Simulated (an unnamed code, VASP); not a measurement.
# HfMoS2O2 (1T-HfO2 under 2H-MoS2, AA'): VASP beside the unnamed code, part 2 of 2

Aim: how closely do two programs agree when they are given the same cell, functional and k mesh? The cell is taken from a series of runs on this material, whose earlier steps may have relaxed, scaled, displaced or heated it; both programs get it as it stands.

VASP 6.6.1 and the unnamed code.

So far: Set-up; VASP: single point, PBE with D4; the unnamed code: single point, PBE with D4; Side by side.

## (5) VASP: single point, PBE, spin-orbit coupling

Level of this step: PBE, spin-orbit coupling, no spin polarisation; plane waves and PAW (O, Hf_pv, S, Mo_sv) (VASP).

A single point takes one fixed geometry, so differences don't come from the geometry; what else differs is listed under the comparison.

Input file INCAR:

```
SYSTEM = HfMoS2O2
PREC = Accurate
ENCUT = 520
EDIFF = 1E-06
NELM = 200
ISMEAR = -1
SIGMA = 0.05
LREAL = .FALSE.
ALGO = Normal
GGA = PE
LNONCOLLINEAR = .TRUE.
MAGMOM = 0 0 0 0 0 0 0 0 0 0 0 0 0 0 0 0 0 0
NBANDS = 60
GGA_COMPAT = .FALSE.
LASPH = .TRUE.
LSORBIT = .TRUE.
LMAXMIX = 4
LORBIT = 11
LWAVE = .FALSE.
LCHARG = .FALSE.
ISIF = 2
LDIPOL = .TRUE.
IDIPOL = 3
DIPOL = 0.5 0.5 0.487
LVHAR = .TRUE.
EFERMI = MIDGAP
NELMDL = -8
KPAR = 2
```

Input file POSCAR:

```
HfMoS2O2
1.0
    3.2064426997      0.0000000000      0.0000000000
   -1.6032213499      2.7768608338      0.0000000000
    0.0000000000      0.0000000000     25.9192405743
O Hf S Mo
2 1 2 1
Direct
    0.6666666667      0.3333333333      0.3472323957
    0.3333333333      0.6666666667      0.4232521913
    0.0000000000      0.0000000000      0.3853655831
    0.0000000000      0.0000000000      0.5333981598
    0.0000000000      0.0000000000      0.6527676043
    0.3333333333      0.6666666667      0.5930161186
```

Input file KPOINTS:

```
Automatic mesh
0
Gamma
12 12 1
0 0 0
```

Potentials, in the order of the species: O, Hf_pv, S and Mo_sv (PBE family, release 64).

Launch:

```console
$ mpirun -np 2 vasp_ncl
```

Numbers of over 12 decimals in the logs are rounded to 6 here.

Output:

```text
[... set-up lines as in an earlier step ...]
 entering main loop
       N       E                     dE             d eps       ncg     rms          rms(c)
DAV:   1     0.419198108637E+03    0.41920E+03   -0.24736E+04  4520   0.136E+03
DAV:   2    -0.183662280785E+02   -0.43756E+03   -0.42594E+03  4792   0.349E+02
DAV:   3    -0.580458182781E+02   -0.39680E+02   -0.39177E+02  4372   0.995E+01
DAV:   4    -0.593181412529E+02   -0.12723E+01   -0.12634E+01  4736   0.178E+01
[...]
DAV:  29    -0.523618238241E+02   -0.23062E-05   -0.91768E-08  2464   0.821E-04    0.304E-04
DAV:  30    -0.523618256637E+02   -0.18397E-05   -0.61727E-08  2424   0.711E-04    0.273E-04
DAV:  31    -0.523618263181E+02   -0.65439E-06   -0.27812E-08  2088   0.599E-04
   1 F= -.52361826E+02 E0= -.52361826E+02  d E =-.442163E-07  mag=    -0.0000     0.0000    -0.0000
```

OUTCAR, selected parts (step 5):

```text
  Total        0.7914091      0.7914091      0.5969988     -0.0000000      0.0000000     -0.0000000
  in kB        5.4942918      5.4942918      4.1446145     -0.0000000      0.0000000     -0.0000000
  external PRESSURE =       5.0443994 kB  Pullay stress =       0.0000000 kB

 POSITION                                       TOTAL-FORCE (eV/Angst)
 -----------------------------------------------------------------------------------
      1.60322      0.92562      9.00000         0.000000     -0.000000      0.133548
     -0.00000      1.85124     10.97038        -0.000000     -0.000000     -0.189905
      0.00000      0.00000      9.98838         0.000000     -0.000000     -0.080327
      0.00000      0.00000     13.82528         0.000000     -0.000000     -0.035935
      0.00000      0.00000     16.91924         0.000000     -0.000000      0.124913
     -0.00000      1.85124     15.37053        -0.000000      0.000000      0.047705
 -----------------------------------------------------------------------------------
    total drift:                                0.000000     -0.000000      0.000205

  FREE ENERGIE OF THE ION-ELECTRON SYSTEM (eV)
  ---------------------------------------------------
  free  energy   TOTEN  =       -52.3618263181 eV

  energy  without entropy=      -52.3618262739  energy(sigma->0) =      -52.36182630

 magnetization (x)
# of ion       s       p       d       tot
------------------------------------------
    1        0.000   0.000   0.000   0.000
    2        0.000   0.000   0.000   0.000
    3        0.000   0.000   0.000   0.000
    4       -0.000   0.000   0.000  -0.000
    5        0.000   0.000   0.000   0.000
    6        0.000  -0.000   0.000   0.000
--------------------------------------------------
tot         -0.000   0.000   0.000   0.000

 magnetization (y)
# of ion       s       p       d       tot
------------------------------------------
    1        0.000   0.000   0.000   0.000
    2        0.000   0.000   0.000   0.000
    3        0.000   0.000   0.000   0.000
    4        0.000   0.000   0.000   0.000
    5        0.000   0.000   0.000   0.000
    6        0.000   0.000   0.000   0.000
--------------------------------------------------
tot          0.000   0.000   0.000   0.000

 magnetization (z)
# of ion       s       p       d       tot
------------------------------------------
    1        0.000  -0.000   0.000  -0.000
    2        0.000  -0.000   0.000  -0.000
    3        0.000  -0.000   0.000   0.000
    4        0.000   0.000   0.000   0.000
    5        0.000   0.000   0.000   0.000
    6        0.000   0.000   0.000   0.000
--------------------------------------------------
tot          0.000  -0.000   0.000  -0.000

[... 1 part as in an earlier step ...]

[... 2 further parts left out ...]
[key lines of the parts left out:]
E-fermi :  -0.5886
```

## (6) the unnamed code: single point, PBE, spin-orbit coupling

The same cell, functional, mesh and smearing now go to the unnamed code, which takes its cutoff from its data sets.

The cell is taken from a series of runs on this material, whose earlier steps may have relaxed, scaled, displaced or heated it; both programs get it as it stands.

Input file input.yaml:

```yaml
crystal:
  lattice:
    - [3.2064426997, 0.0, 0.0]
    - [-1.6032213499, 2.7768608338, 0.0]
    - [0.0, 0.0, 25.9192405743]
  atoms:
    - { symbol: O, position: [0.6666666667, 0.3333333333, 0.3472323957] }
    - { symbol: Hf, position: [0.0, 0.0, 0.3853655831] }
    - { symbol: O, position: [0.3333333333, 0.6666666667, 0.4232521913] }
    - { symbol: S, position: [0.0, 0.0, 0.5333981598] }
    - { symbol: Mo, position: [0.3333333333, 0.6666666667, 0.5930161186] }
    - { symbol: S, position: [0.0, 0.0, 0.6527676043] }
kpoints:
  mp_grid: { grid: [12, 12, 1] }
  band_path:
    path: [[0, 0, 0], [0.5, 0, 0], [0.33333333, 0.33333333, 0], [0, 0, 0]]
    npoints: 16
hamiltonian:
  xc: pbe
  pseudopotentials: { kind: paw_fr }
magnetization:
  noncollinear: true
  spin_orbit: true
scf:
  occupations: { method: fermi_dirac, width: 0.05 }
  convergence: { dr2_threshold: 1.0e-09 }
efield:
  axis: 3
  dipole_correction: true
  ramp_position: 0.97
  ramp_width: 0.06
  amplitude: 0
output:
  write_potential: true
  write_density: true
  volumetric_format: npy
```

Launch:

```console
$ dft run input.yaml --threads 4 --pin off --max-ram 6144MiB --backend cpu --events-out ev --progress --plain --runs-dir out
```

Output:

```text
[...]
non-collinear run that drives no moment, with spin-orbit: no starting moment large enough to seed its density (crystal.atoms[].spin), no starting occupations that ask for one, no magnetisation constraint and no magnetic field, so the semilocal B_xc is pinned to zero
Crystal: 6 atoms, lattice volume = 230.781 Å³
[...]
k-point 1: bands = [... 60 lower, -0.0970, -0.0896, 1.0726, 1.0756, 3.5553, 3.5577, 3.7271, 3.7296, ... 10 higher]
  k-point 2: bands = [... 60 lower, 0.0003, 0.0029, 0.7836, 0.7858, 3.3305, 3.3492, 3.5263, 3.5458, ... 10 higher]
  k-point 18: bands = [... 60 lower, -1.0644, -1.0426, 0.8662, 1.0169, 2.5258, 2.5290, 4.0904, 4.0998, ... 10 higher]
[key lines of the parts left out:]
SCF converged after 15 iterations
Magnetization: |M| = 0.0000 μB,  M = (+0.0000, +0.0000, +0.0000) μB
Free energy (F): -23643.549672 eV
Fermi energy:    1.842074 eV
Dipole field:    D = 0.004112 V/Å  (p = 0.005244 e·Å, saw-weighted, corrected)
Work function:   Φ+ = 5.1128 eV   Φ− = 5.2194 eV
```

The job ended after 1.7 min (4 threads of Arm Neoverse V1, shared host).

## (7) Side by side

What differs besides the data sets and the points named for the pairs above, as far as they apply: spin-orbit coupling enters by fully relativistic files in the unnamed code and inside the spheres in VASP; the data sets hold 64 valence electrons in the unnamed code (on its fully relativistic PAW (standard-fr) files) and 48 in VASP. Total energies have different zeros and are not compared.

Compared:

```csv
quantity,unnamed code,VASP,difference
gap on the k mesh (eV),1.379,1.391,-0.012
```

A gap on the mesh is an upper bound, since the band edges may lie between its points. Where the cell holds vacuum, a pressure given here is an average over it and none of the material.

## (8) Results

```
difference in gap on the k mesh (single point, PBE with D4)              : -0.013 eV
difference in gap on the k mesh (single point, PBE, spin-orbit coupling) : -0.012 eV
```

What this shows: The difference in gap on the k mesh is -0.013 eV (single point, PBE with D4), within the 0.08 eV picked in this series as the mark of a large difference. The data sets hold unlike numbers of valence electrons (64 in the unnamed code and 48 in VASP), so part of the differences may come from the potentials. Such differences can come from data sets, numerical settings and the points named under the comparisons, not from the functional's error against experiment.

[Lines on the potential files, build, host, timing and source positions are cut from VASP's logs without a mark.]

[Logs are printed without paths, hosts, clocks, repeated set-up lines and the standing remarks that a program may print on its own settings, such as how far it seeks lower states.]

[Hosts, paths, dates, database ids (printed as entryN), source tags and the programs' standing remarks are cut or masked in the printed files.]

[VASP runs that did not converge can be left out without a line of their own.]
